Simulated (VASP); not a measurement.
# Si (a cell with a defect) in VASP: further runs, part 3 of 3

VASP 6.6.1. Earlier steps stand in the parts before.

## 7. Single point, PBE

Contents of INCAR:

```
ALGO = Normal
EDIFF = 1E-7
ENCUT = 520
GGA = PE
ISIF = 2
ISMEAR = -1
LASPH = T
LCHARG = F
LREAL = Auto
LWAVE = F
NBANDS = 48
NELM = 80
PREC = Accurate
SIGMA = 0.02
```

Contents of KPOINTS:

```
k-points
0
Gamma
  2 2 2
```

Contents of POSCAR:

```
Si
1.0
    0.0000000000      5.4300000000      5.4300000000
    5.4300000000      0.0000000000      5.4300000000
    5.4300000000      5.4300000000      0.0000000000
Si
17
Direct
   -0.1124125230     -0.0383793738     -0.0252117864
    0.2291160221     -0.0168692449      0.0905524862
    0.2149171271     -0.0270165746      0.4049539595
    0.4936648250     -0.0534069982      0.6148987109
   -0.1330847145      0.3359576427      0.1154051565
    0.3676795580      0.3341620626     -0.2190607735
   -0.4981307551      0.6611878453      1.1228453039
    0.1944106814      0.6957918969      0.8111878453
    0.6609116022      0.0178913444     -0.2291252302
    0.5131952118      0.1047974217      0.1188121547
    0.3940699816      0.3469244936      0.3020257827
    0.7938766114      0.3336924494      0.4521454880
    0.4973941068      0.5575782689     -0.1369889503
    0.1194935543      0.5457918969      0.5445580110
    0.6157182320      0.6921454880      0.3388305709
    0.8516574586      0.9834806630      0.3075874770
   -0.1305985267      0.3244475138      0.7010036832
```

Potentials or basis: VASP PAW PBE potentials, release 64 (Si).

Run with:

```console
$ cat potpaw_PBE.64/Si/POTCAR > POTCAR
$ mpirun -np 1 vasp_std > vasp.out
```

OUTCAR:

```text
EDIFF = 1E-7
   ENCUT = 520
   GGA = PE
   ISIF = 2
   ISMEAR = -1
   LASPH = T
   LREAL = Auto
   NELM = 80
   PREC = Accurate

 ion  position               nearest neighbor table
   1  0.888  0.962  0.975-  10 2.36   8 2.47  17 2.50  16 2.51   9 2.64  15 3.03
   2  0.229  0.983  0.091-   7 2.30   3 2.32  16 2.52   5 2.75   6 2.83  10 2.90   9 3.03
   3  0.215  0.973  0.405-   2 2.32  10 2.48  15 2.70   8 2.74  12 3.02   4 3.15
   4  0.494  0.947  0.615-   9 2.51  16 2.61  13 2.61  11 2.81   8 3.05  15 3.08   3 3.15
   5  0.867  0.336  0.115-  12 2.35  16 2.38   7 2.66   2 2.75  11 3.14
   6  0.368  0.334  0.781-   9 2.35   8 2.49  14 2.64  10 2.73  13 2.78   2 2.83  12 2.97
   7  0.502  0.661  0.123-   2 2.30  15 2.37  11 2.44  13 2.51   5 2.66   9 2.99
   8  0.194  0.696  0.811-  13 2.18   1 2.47   6 2.49   3 2.74   4 3.05
   9  0.661  0.018  0.771-   6 2.35   4 2.51  10 2.62  12 2.64   1 2.64   7 2.99   2 3.03
  10  0.513  0.105  0.119-   1 2.36  11 2.43   3 2.48   9 2.62  15 2.65   6 2.73   2 2.90  13 2.99
                            16 3.12
  11  0.394  0.347  0.302-  10 2.43   7 2.44  14 2.44  13 2.79   4 2.81   5 3.14
  12  0.794  0.334  0.452-  17 2.22  15 2.29   5 2.35   9 2.64   6 2.97   3 3.02
  13  0.497  0.558  0.863-   8 2.18   7 2.51  17 2.54   4 2.61   6 2.78  11 2.79  10 2.99
  14  0.119  0.546  0.545-  11 2.44  17 2.63   6 2.64  16 3.09
  15  0.616  0.692  0.339-  12 2.29   7 2.37  10 2.65   3 2.70   1 3.03   4 3.08
  16  0.852  0.983  0.308-   5 2.38   1 2.51   2 2.52   4 2.61  14 3.09  10 3.12
  17  0.869  0.324  0.701-  12 2.22   1 2.50  13 2.54  14 2.63

  LATTYP: Found a face centered cubic cell.
 ALAT       =    10.8600000000

  Lattice vectors:

 A1 = (   0.0000000000,   5.4300000000,   5.4300000000)
 A2 = (   5.4300000000,   0.0000000000,   5.4300000000)
 A3 = (   5.4300000000,   5.4300000000,   0.0000000000)

Analysis of symmetry for initial positions (statically):
[... 5 lines left out ...]
 face centered cubic supercell.

 Subroutine GETGRP returns: Found  1 space group operations
 (whereof  1 operations were pure point group operations)
 out of a pool of 48 trial point group operations.

The static configuration has the point symmetry C_1 .

Analysis of symmetry for dynamics (positions and initial velocities):
[... 5 lines left out ...]
 face centered cubic supercell.

 Subroutine GETGRP returns: Found  1 space group operations
[... 144 lines left out ...]
   IVDW    =     0    specifies the selected vdW correction
   LEPSILON=     F    determine dielectric tensor
   LRPA    =     F    only Hartree local field effects (RPA)
 non-spin polarized calculation
  energy-cutoff  :      520.00
  volume of cell :      320.21
 maximum number of plane-waves:      8646
 NGX is ok and might be reduce to    60
   NGX = 29   NGY = 29   NGZ = 29

 number of electron      68.0000000 magnetization

 Free energy of the ion-electron system (eV)
  ---------------------------------------------------
  ext. energy  EPLUGINS =         0.00000000
  ---------------------------------------------------
  free energy    TOTEN  =       -81.74938605 eV

  energy without entropy =      -81.73568630  energy(sigma->0) =      -81.74253617

 E-fermi :   6.6405     XC(G=0):  -9.8878

 val. band max:        6.6173119023   @ k =   0.5000   0.5000   0.5000
 cond. band min:       6.6709082906   @ k =   0.0000   0.0000   0.0000
 fundamental gap:      0.0535963882
 Fermi energy:         6.6404950782

 k-point     1 :       0.0000    0.0000    0.0000
  band No.  band energies     occupation
      1      -6.1606      2.00000
      2      -3.6459      2.00000
      3      -3.3968      2.00000
      4      -3.2984      2.00000
      5      -2.8006      2.00000
      6      -2.6196      2.00000
[... 381 lines left out ...]
     45       9.7623      0.00000
     46       9.7797      0.00000
 [bands above 46 left out]

------------------------ aborting loop because EDIFF is reached ----------------------------------------

  FORCE on cell =-STRESS in cart. coord.  units (eV):
  Direction    XX          YY          ZZ          XY          YZ          ZX
  --------------------------------------------------------------------------------------
  -------------------------------------------------------------------------------------
  Total       -1.8122908     -0.1600006     -9.1059035      0.5419458      3.7699875      1.4424146
  in kB       -9.0679472     -0.8005763    -45.5621428      2.7116706     18.8634451      7.2172411
  external PRESSURE =     -18.4768888 kB  Pullay stress =       0.0000000 kB

 VOLUME and BASIS-vectors are now :
 -----------------------------------------------------------------------------
  energy-cutoff  :      520.00
  volume of cell :      320.21
      direct lattice vectors                 reciprocal lattice vectors
     0.000000000  5.430000000  5.430000000    -0.092081031  0.092081031  0.092081031
     5.430000000  0.000000000  5.430000000     0.092081031 -0.092081031  0.092081031
     5.430000000  5.430000000  0.000000000     0.092081031  0.092081031 -0.092081031

 POSITION                                       TOTAL-FORCE (eV/Angst)
 -----------------------------------------------------------------------------------
     10.51470     10.11270     10.04120        -0.029372     -0.052682      0.370477
      5.83010      1.73580      6.58250         0.488753     -1.677968      0.330314
      7.48220      3.36590      6.45030         0.721242      1.061634     -0.481855
      8.47890      6.01950      7.82060        -0.337978     -0.219286      0.280349
      2.45090      5.33400      6.53160        -0.055465     -0.336893      0.442711
      6.05500      6.23700      3.81100         0.331849     -0.716789     -0.518706
[... 9 lines left out ...]
      7.01050      6.29470      9.96480        -0.264018      0.167155     -0.587778
      5.56820      8.52730      6.48260         1.402583      1.602412      0.689123
 -----------------------------------------------------------------------------------
    total drift:                                0.003347      0.001961     -0.002221

  FREE ENERGIE OF THE ION-ELECTRON SYSTEM (eV)
  ---------------------------------------------------
  free  energy   TOTEN  =       -81.7493860452 eV

  energy  without entropy=      -81.7356863037  energy(sigma->0) =      -81.74253617
```

OSZICAR:

```text
N       E                     dE             d eps       ncg     rms          rms(c)
DAV:   1     0.155160647075E+03    0.15516E+03   -0.25951E+04   768   0.118E+03
DAV:   2    -0.685294090656E+02   -0.22369E+03   -0.21253E+03   912   0.167E+02
DAV:   3    -0.827774910168E+02   -0.14248E+02   -0.13804E+02   984   0.362E+01
DAV:   4    -0.831208760673E+02   -0.34339E+00   -0.34092E+00   968   0.668E+00
DAV:   5    -0.831289412914E+02   -0.80652E-02   -0.80552E-02   960   0.103E+00    0.116E+01
DAV:   6    -0.819233324111E+02    0.12056E+01   -0.23181E+00   960   0.484E+00    0.654E+00
DAV:   7    -0.817586865051E+02    0.16465E+00   -0.10614E+00   944   0.300E+00    0.217E+00
DAV:   8    -0.817501782652E+02    0.85082E-02   -0.98263E-02   944   0.108E+00    0.743E-01
DAV:   9    -0.817492951237E+02    0.88314E-03   -0.80482E-03   952   0.324E-01    0.293E-01
DAV:  10    -0.817492949793E+02    0.14441E-06   -0.17309E-03   928   0.137E-01    0.121E-01
DAV:  11    -0.817493739884E+02   -0.79009E-04   -0.29073E-04   904   0.612E-02    0.392E-02
DAV:  12    -0.817493803678E+02   -0.63793E-05   -0.38019E-05   960   0.216E-02    0.184E-02
DAV:  13    -0.817493858161E+02   -0.54484E-05   -0.11260E-05   904   0.114E-02    0.429E-03
DAV:  14    -0.817493860018E+02   -0.18571E-06   -0.71747E-07   968   0.297E-03    0.187E-03
DAV:  15    -0.817493860452E+02   -0.43422E-07   -0.29761E-07   824   0.186E-03
   1 F= -.81749386E+02 E0= -.81742536E+02  d E =-.136997E-01
```

stdout:

```text
POSCAR found type information on POSCAR Si
 POSCAR found :  1 types and      17 ions
 scaLAPACK will be used
 LDA part: xc-table for (Slater+PW92), standard interpolation
 POSCAR, INCAR and KPOINTS ok, starting setup
 FFT: planning ... GRIDC
 FFT: planning ... GRID_SOFT
 FFT: planning ... GRID
 WAVECAR not read
 entering main loop
```

Wall time 3.3 min (1 thread of Intel Xeon Platinum 8488C (Sapphire Rapids), shared host); peak memory 0.46 GiB.

Results:

```
Free energy            : -81.7494 eV
Pressure               : -1.8 GPa
Largest force          : 2.491 eV/Å
Band gap on the k mesh : zero (band 34 reaches 6.74 eV, above the bottom of band 35 at 6.41 eV)
```

Forces on the atoms (eV/Å):
```
Si  -0.029 -0.053  0.370
Si   0.489 -1.678  0.330
Si   0.721  1.062 -0.482
Si  -0.338 -0.219  0.280
Si  -0.055 -0.337  0.443
Si   0.332 -0.717 -0.519
Si  -1.082  0.662  0.135
Si   0.186 -2.446 -0.430
Si  -0.764  0.162  0.174
Si   0.480 -0.335 -0.294
Si  -0.258  0.770 -0.027
Si  -1.168  0.222 -1.260
Si  -0.794  1.845  1.402
Si  -0.097  0.025 -0.422
Si   1.240 -0.732  0.197
Si  -0.264  0.167 -0.588
Si   1.403  1.602  0.689
```

Caveat: the k points lie up to 0.50 Å⁻¹ apart.
